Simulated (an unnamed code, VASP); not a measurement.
**Cross-check of CoO between VASP and the unnamed code**

Wanted: the spread between two codes on one cell, functional and k mesh. The cell is taken from a series of VASP runs on this material, whose earlier steps may have relaxed, scaled or displaced it; both programs get it as it stands.

Calculated with the unnamed code; plane waves, with VASP 6.6.1 beside it; relaxation of cell and atoms at PBEsol, DFT+U.

**1. Starting point**

The structure is cubic, space group Fm-3m (No. 225). Conventional cell: a = 4.175 Å, b = 4.175 Å, c = 4.175 Å, α = 90.00°, β = 90.00°, γ = 90.00°. Nearest to Co lie 6 O at 2.09 Å. Nearest to O lie 6 Co at 2.09 Å. Farther neighbours and most contacts between anions are not listed.

**2. The unnamed code: relaxation of cell and atoms, PBEsol, DFT+U**

The unnamed code runs on its default PAW (the set named soft_2) files.

The relaxed volume is the usual yardstick between codes: its relative difference is about their pressure difference at one cell divided by the bulk modulus.

The input, input.yaml:

```yaml
crystal:
  lattice:
    - [0.0, 2.0872770755, 2.0872770755]
    - [2.0872770755, 0.0, 2.0872770755]
    - [2.0872770755, 2.0872770755, 0.0]
  atoms:
    - { symbol: Co, position: [0.0, 0.0, 0.0], spin: 2.0 }
    - { symbol: O, position: [0.5, 0.5, 0.5] }
hamiltonian:
  xc: pbesol
  pseudopotentials: { kind: paw }
  hubbard: { sites: [{ species: Co, l: d, u_eff: 4.0 }] }
magnetization:
  spin_polarized: true
kpoints:
  mp_grid: { grid: [11, 11, 11] }
scf:
  occupations: { method: gaussian, width: 0.05 }
relax:
  f_tol: 0.01
  max_steps: 60
  cell: { stress_tol: 0.05 }
output:
  forces: true
  stress: true
```

On the command line:

```
$ dft run input.yaml --threads 4 --pin off --max-ram 9216MiB --backend cpu --events-out ev --progress --plain --runs-dir out
```

Numbers of over 12 decimals in the logs are rounded to 6 here.

Log:

```text
Co: projections on atomic orbitals take those of the free atom [Ne] 3s2 3p6 3d7 4s2, of charge +0.00 (hamiltonian.pseudopotentials.projection_atoms); the dataset's partial waves leave at most 1.4e-6 of an orbital's norm unspanned inside its sphere
O: projections on atomic orbitals take those of the free atom [He] 2s2 2p4, of charge +0.00 (hamiltonian.pseudopotentials.projection_atoms); the dataset's partial waves leave at most 1.9e-8 of an orbital's norm unspanned inside its sphere
Engine: dft, aarch64-unknown-linux-gnu
Pseudopotentials: kind: paw
Pseudopotential: Co, paw, valence charge 17, recommended cutoff 420 eV (normal), Co.paw
Pseudopotential: O, paw, valence charge 6, recommended cutoff 420 eV (normal), O.paw
Functional definition: PBEsol
  exchange = pbesol_x
  correlation = pbesol_c
Crystal: 2 atoms, lattice volume = 18.187 Å³
Basis set: ecut = 420 eV, 339 PW (Γ), exchange–correlation on 40×40×40 points (8 copies of the dense FFT grid, shifted against one another)
Bands: 17, of which v1, the nominal top of the filled ones, is band 12 counted from 1 (11 counted from 0)
Symmetry: 48 space group operations
Space group: Fm-3m (ITA 225), of the structure as read, at distance tolerance 2.6e-5 Å
Magnetic group: BNS 225.116 (UNI 1618), of the structure as read, at distance tolerance 2.6e-5 Å
k-points: 56 of 1331
Non-local potential: Co, projectors of the file, l = 0: 3, l = 1: 2, l = 2: 3, l = 3: 1
Non-local potential: O, projectors of the file, l = 0: 2, l = 1: 2, l = 2: 1
PAW form: soft (Blöchl's): semilocal exchange-correlation on the pseudo side does not see the compensation charge
PAW frozen core: Co, regenerated for the run's functional, and the local potential with it (the file was generated under x = pbe(κ = 0.804, μ = 0.219515), c = pbe(β = 0.066725))
PAW frozen core: O, regenerated for the run's functional, and the local potential with it (the file was generated under x = pbe(κ = 0.804, μ = 0.219515), c = pbe(β = 0.066725))
PAW one-centre angular grid: Co, 590 points (default); XC on 64 Gauss nodes
PAW one-centre angular grid: O, 110 points (default); XC on 64 Gauss nodes
Initial density: superposition of atomic densities (chi_scale 0.1, normalization cell, long waves kept (reshape's long-wave potential 0.00 eV rms))
Starting moments: Σ|m| = 2 μB on 1 of 2 sites
Initial wavefunctions: pseudopotential atomic-orbital guess
Functional: x = pbesol(κ = 0.804, μ = 0.123457), c = pbesol(β = 0.046)
SCF iter   1: F=—  HF=-5652.503223 eV  |F-HF|=—  |Δ(HF+E_count)|=         —  Δρ=3.47e-1 (↑1.65e-1 ↓3.47e-1)  dr2=3.67e1  dr2_m=1.96e0  M=0.883 μB ∫|m|=0.886 μB  β_m=0.30  ethr=3.10e-3  ⟨swp⟩=5.6  Hψ=8278  notcnv=0
preconditioner: auto → none  [metal: Δε(μ)=0.031 eV  Ē_g=15.017 eV  σ=0.050 eV  W_gap=0.33  n_scr=8 (ndim 8)  ℏωp=33.7 eV  f_vac=0.000  D(μ)=1.25/eV (n_scr^D=14)  sad-step TF]
SCF iter   2: F=—  HF=-5649.782402 eV  |F-HF|=—  |Δ(HF+E_count)|=    2.72e0  Δρ=1.89e-1 (↑9.37e-2 ↓1.89e-1)  dr2=2.20e0  dr2_m=2.59e0  M=2.816 μB ∫|m|=2.816 μB  β_m=1.00  ethr=3.10e-3  ⟨swp⟩=3.0  Hψ=5073  notcnv=0  defer=115
SCF iter   3: F=—  HF=-5649.648098 eV  |F-HF|=—  |Δ(HF+E_count)|=   1.34e-1  Δρ=4.80e-2 (↑3.95e-2 ↓4.80e-2)  dr2=5.61e-1  dr2_m=1.37e-2  M=2.846 μB ∫|m|=2.849 μB  β_m=1.00  ethr=3.10e-3  ⟨swp⟩=2.9  Hψ=4663  notcnv=0  defer=65
SCF iter   4: F=—  HF=-5649.976697 eV  |F-HF|=—  |Δ(HF+E_count)|=   3.29e-1  Δρ=4.15e-2 (↑2.73e-2 ↓4.15e-2)  dr2=1.89e-1  dr2_m=1.36e-1  M=2.519 μB ∫|m|=2.526 μB  β_m=0.30  ethr=2.44e-3  ⟨swp⟩=2.4  Hψ=4102  notcnv=0  defer=72
Mixer restart at iter 4: flushing history
spin-set hold released at iteration 4 (site moments contracting): the magnetisation degrees of freedom join the quasi-Newton model from the next iteration; the mixer history was flushed
SCF iter   5: F=—  HF=-5650.197379 eV  |F-HF|=—  |Δ(HF+E_count)|=         —  Δρ=3.82e-2 (↑1.53e-2 ↓3.82e-2)  dr2=3.25e-1  dr2_m=4.28e-2  M=2.871 μB ∫|m|=2.878 μB  β_m=0.30  ethr=8.23e-4  ⟨swp⟩=2.9  Hψ=3293  notcnv=0  defer=74
Mixer restart at iter 5: flushing history
SCF iter   6: F=—  HF=-5650.296062 eV  |F-HF|=—  |Δ(HF+E_count)|=   9.87e-2  Δρ=3.83e-2 (↑2.22e-2 ↓3.83e-2)  dr2=2.29e-1  dr2_m=8.95e-2  M=2.499 μB ∫|m|=2.511 μB  β_m=0.27  ethr=8.23e-4  ⟨swp⟩=2.6  Hψ=3986  notcnv=0  defer=74
SCF iter   7: F=—  HF=-5650.320382 eV  |F-HF|=—  |Δ(HF+E_count)|=   2.43e-2  Δρ=2.41e-2 (↑8.31e-3 ↓2.41e-2)  dr2=9.59e-2  dr2_m=2.65e-2  M=2.824 μB ∫|m|=2.832 μB  β_m=0.22  ethr=8.23e-4  ⟨swp⟩=2.3  Hψ=2928  notcnv=0  defer=74
Mixer restart at iter 7: flushing history
SCF iter   8: F=—  HF=-5649.787104 eV  |F-HF|=—  |Δ(HF+E_count)|=         —  Δρ=3.80e-2 (↑3.80e-2 ↓3.69e-2)  dr2=1.68e-2  dr2_m=2.19e-1  M=2.284 μB ∫|m|=2.313 μB  β_m=1.00  ethr=4.17e-4  ⟨swp⟩=2.0  Hψ=3069  notcnv=0  defer=74
Mixer restart at iter 8: flushing history
SCF iter   9: F=—  HF=-5650.420161 eV  |F-HF|=—  |Δ(HF+E_count)|=   6.33e-1  Δρ=2.09e-2 (↑1.25e-2 ↓2.09e-2)  dr2=1.19e-1  dr2_m=1.49e-2  M=2.395 μB ∫|m|=2.409 μB  β_m=0.33  ethr=2.17e-4  ⟨swp⟩=2.8  Hψ=3439  notcnv=0  defer=74
[...]
atom   2  O      0.00000000    -0.00000000     0.00000000
  max |Σ_I F_I| component: 5.78e-30 eV/Å
--- Stress (GPa, compression-positive) ---
        0.001424      -0.007771      -0.007771
       -0.007771       0.001424      -0.007771
       -0.007771      -0.007771       0.001424
  P = ⅓ Tr σ = 0.0014 GPa (0.014 kbar)
--- Band table (eV; the first three rows and the last of 292) ---
  k-point 0 ↑: bands = [... 8 lower, 8.7618, 8.7618, 10.9224, 10.9224, 10.9522, 14.5638, 30.0776, 31.4472, ... 1 higher]
  k-point 1 ↑: bands = [... 8 lower, 8.5931, 8.7789, 10.5244, 11.1963, 11.1965, 15.1972, 28.4939, 31.1340, ... 1 higher]
  k-point 2 ↑: bands = [... 8 lower, 8.1340, 8.9021, 10.1269, 11.7465, 11.7879, 16.4379, 26.3590, 30.0124, ... 1 higher]
  k-point 145 ↓: bands = [... 8 lower, 11.3579, 11.3771, 15.8162, 17.1589, 17.4586, 19.4476, 23.9127, 26.5832, ... 1 higher]
Occupation matrices written to <dir>
--- The result so far, ahead of a search for a lower minimum behind the relaxation; the run's own can be another ---
--- Relaxed structure (12 steps of the walk, 12 accepted, 4 SCFs on fresh bases) ---
  F+E_penalty+E_count = -5651.30933930 eV   max|allowed force component| = 2.038e-30 eV/Å   (the final SCF, on the basis selected at the relaxed cell)
  cell:  # Å, volume = 19.3722 Å³
    - [-0.017553, 2.122912, 2.122912]
    - [2.122912, -0.017553, 2.122912]
    - [2.122912, 2.122912, -0.017553]
  atoms:
    - { symbol: Co, position: [0, 0, 0] }
    - { symbol: O, position: [0.5, 0.5, 0.5] }
--- Search for a lower minimum behind the relaxation: the rows below count on from the relaxation's ---
Stability of the state it starts from, as read at its close in the collinear treatment: not read negative (Ritz values of 1 − χ₀K, real part plus size of imaginary part, from 1.0 to 1.1, by its mixing steps under the symmetry group of the SCF that read it); its run was given moments
iter 1 solved again at ethr=9.34e-9 eV; its pass at ethr=3.10e-3 eV (dr2=2.15e-6 eV) is discarded
SCF iter   1: F=—  HF=-5651.309339 eV  |F-HF|=—  |Δ(HF+E_count)|=         —  Δρ=2.32e-7 (↑1.50e-7 ↓2.32e-7)  dr2=8.89e-12  dr2_m=2.27e-12  M=3.000 μB ∫|m|=3.006 μB  β_m=0.30  ethr=9.34e-9  ⟨swp⟩=3.1  Hψ=36699  notcnv=0
eigensolver tolerance schedule: the retry pair's looser diagonalisation over-reported the residual by 241654.13 of it (diagonalisation noise at 2.68 of the residual, at the tolerance the schedule requests for it); recorded, not acted on — ethr = c·dr2/N_el stays at c = 1.0e-1
SCF iter   2: F=-5651.309339 eV  HF=-5651.309339 eV  |F-HF|=1.00e-11  |Δ(HF+E_count)|=   1.45e-9  Δρ=2.31e-7 (↑9.53e-8 ↓2.31e-7)  dr2=1.37e-11  dr2_m=2.26e-12  M=3.000 μB ∫|m|=3.006 μB  ethr=1.00e-12  ⟨swp⟩=3.2  Hψ=12105  notcnv=0
SCF 1 converged in 2 iterations: F = -5651.309339 eV  dr2 = 1.37e-11
iter 1 solved again at ethr=1.00e-12 eV; its pass at ethr=4.35e-6 eV (dr2=1.34e-11 eV) is discarded
SCF iter   1: F=—  HF=-5651.309339 eV  |F-HF|=—  |Δ(HF+E_count)|=         —  Δρ=2.30e-7 (↑9.44e-8 ↓2.30e-7)  dr2=1.34e-11  dr2_m=2.29e-12  M=3.000 μB ∫|m|=3.006 μB  ethr=1.00e-12  ⟨swp⟩=1.0  Hψ=74228  notcnv=0
SCF iter   2: F=—  HF=-5651.309339 eV  |F-HF|=—  |Δ(HF+E_count)|=   5.99e-7  Δρ=4.69e-5 (↑3.14e-5 ↓4.69e-5)  dr2=4.40e-7  dr2_m=5.94e-8  M=3.000 μB ∫|m|=3.006 μB  ethr=4.35e-6  ⟨swp⟩=1.0  Hψ=53676  notcnv=0
SCF iter   3: F=-5651.309339 eV  HF=-5651.309339 eV  |F-HF|=2.16e-8  |Δ(HF+E_count)|=   6.05e-7  Δρ=7.59e-6 (↑6.25e-6 ↓7.59e-6)  dr2=2.17e-8  dr2_m=2.93e-10  M=3.000 μB ∫|m|=3.006 μB  ethr=4.35e-10  ⟨swp⟩=1.1  Hψ=27889  notcnv=0
SCF converged after 6 iterations
Magnetization: 3.0000 μB (13.0000 up, 10.0000 down)
Absolute magnetization: 3.0049 μB (∫|ρ↑−ρ↓|, with the PAW one-centre terms)
Spin contamination: 0.0034 ħ² per cell (⟨S²⟩ above its minimum at these occupations)
Per-site moments (μB) at R_I (Å): [(2.605691, 0.879336), (0.223189, 0.879336)]
Free energy (F): -5651.309339 eV
Harris-Foulkes:  -5651.309339 eV  (|F-HF|=9.09e-13)
Internal energy: -5651.309339 eV  (E = F + TS)
E sigma→0 (E₀):  -5651.309339 eV
Fermi energy:    13.879614 eV
--- Per-component energies (eV) ---
  E_band       = -322.113219
  E_kinetic    = 616.283300
  E_local      = -3433.552316  (includes V_loc(G=0)·N_el)
  E_nonlocal   = 516.225787
  E_hartree    = 1405.343625
  E_xc         = -226.263524
  E_vxc        = -292.257567  (∫ρ·V_xc dr)
  E_hubbard    = 0.608702  (on-site DFT+U / exact-exchange correction)
  E_vhub       = -13.332018  (the Hubbard potential's part of the band-sum identity)
  E_paw        = -1638.318491  (= ΣΔE_a)
  E_vpaw       = -526.170022  (= ΣTr[D̂ρ^β])
  E_aug_tail   = 0.002450  (compensation charges beyond the density's cutoff)
  E_ewald      = -2891.862580
  E_core_change = 0.223707  (= ΣΔE_core)
  E_smearing   = -0.000000  (= −TS)
  E_closure    = -0.000000  (closes the sum)
  Σ components = -5651.309339   (vs F -5651.309339, Δ=0.00e0)
--- Forces (eV/Å), atoms counted from 1 ---
  atom   1  Co     0.00000000    -0.00000000     0.00000000
  atom   2  O      0.00000000    -0.00000000     0.00000000
  max |Σ_I F_I| component: 5.78e-30 eV/Å
--- Stress (GPa, compression-positive) ---
        0.001424      -0.007771      -0.007771
       -0.007771       0.001424      -0.007771
       -0.007771      -0.007771       0.001424
  P = ⅓ Tr σ = 0.0014 GPa (0.014 kbar)
--- Band table (eV; the first three rows and the last of 292) ---
  k-point 0 ↑: bands = [... 8 lower, 8.7618, 8.7618, 10.9224, 10.9224, 10.9522, 14.5638, 30.0776, 31.4472, ... 1 higher]
  k-point 1 ↑: bands = [... 8 lower, 8.5931, 8.7789, 10.5244, 11.1963, 11.1965, 15.1972, 28.4939, 31.1340, ... 1 higher]
  k-point 2 ↑: bands = [... 8 lower, 8.1340, 8.9021, 10.1269, 11.7465, 11.7879, 16.4379, 26.3590, 30.0124, ... 1 higher]
  k-point 145 ↓: bands = [... 8 lower, 11.3579, 11.3771, 15.8162, 17.1589, 17.4586, 19.4476, 23.9127, 26.5832, ... 1 higher]
--- Relaxed structure (12 steps of the walk, 12 accepted, 4 SCFs on fresh bases) ---
  F+E_penalty+E_count = -5651.30933930 eV   max|allowed force component| = 2.038e-30 eV/Å   (the final SCF, on the basis selected at the relaxed cell)
  cell:  # Å, volume = 19.3722 Å³
    - [-0.017553, 2.122912, 2.122912]
    - [2.122912, -0.017553, 2.122912]
    - [2.122912, 2.122912, -0.017553]
  atoms:
    - { symbol: Co, position: [0, 0, 0] }
    - { symbol: O, position: [0.5, 0.5, 0.5] }
```

Elapsed: 48 s, on 4 threads of Arm Neoverse V2, shared host; peak memory 0.89 GiB.

(Part 1 of 2 ends here.)

[Lines on the potential files, build, host, timing and source positions are cut from VASP's logs without a mark.]

[Logs are printed without paths, hosts, clocks, repeated set-up lines and the standing remarks that a program may print on its own settings, such as how far it seeks lower states.]

[Hosts, paths, dates, database ids (printed as entryN), source tags and the programs' standing remarks are cut or masked in the printed files.]
